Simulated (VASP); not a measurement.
All values below come from modified Becke-Johnson potential (mBJ), VASP's PBE PAW potentials (set 64) (plane waves; VASP).

VASP ran on this input.

### KPOINTS
```
Automatic mesh
0
Gamma
2 2 2
0 0 0
```

File POSCAR:
```
In8As3Sb5
1
   -0.0042597306     6.4731310828     6.4731310828
    6.4688713522     0.0000000000     6.4688713522
    6.4688713522     6.4688713522     0.0000000000
In Sb As
8 5 3
Direct
  0.9991720503   0.0002759833   0.0002759833
  0.9858153956   0.0039429391   0.5051208326
  0.9858153956   0.5051208326   0.0039429391
  0.9858153956   0.5051208326   0.5051208326
  0.5095790703   0.9910643751   0.9910643751
  0.5095790703   0.9910643751   0.5082921796
  0.5095790703   0.5082921796   0.9910643751
  0.5123934916   0.4958688361   0.4958688361
  0.1261862132   0.1250832063   0.1250832063
  0.1261862132   0.1250832063   0.6236473742
  0.1261862132   0.6236473742   0.1250832063
  0.1262941510   0.6245686163   0.6245686163
  0.6232819872   0.1255726709   0.1255726709
  0.6247054275   0.1249952339   0.6251496693
  0.6247054275   0.6251496693   0.1249952339
  0.6247054275   0.6251496693   0.6251496693
```

INCAR:
```
METAGGA = MBJ
ALGO = Normal
SIGMA = 0.05   # width (eV)
EDIFF = 1E-6
ISIF = 0
SYSTEM = In8As3Sb5
ENCUT = 400
LMIXTAU = .TRUE.
LASPH = .TRUE.
LCHARG = .FALSE.
LREAL = Auto   # projection in real space or not
ISMEAR = 0   # Gaussian
PREC = Accurate
LWAVE = .FALSE.
NELM = 200   # most electronic steps
LMAXMIX = 4
```

POTCAR, in this order: In_d Sb As (PBE.64 set). Program: vasp_std. Read from the step before: WAVECAR.

Q: What will the output report for the number of irreducible k-points (NKPTS), largest plane-wave count, number of space-group operations, FFT grid (NGX, NGY, NGZ)?

A: 
- number of irreducible k-points (NKPTS): 4
- largest plane-wave count: 9864
- number of space-group operations: 6
- FFT grid (NGX, NGY, NGZ): 60 × 60 × 60

The cell's shape comes from a PBE relaxation.
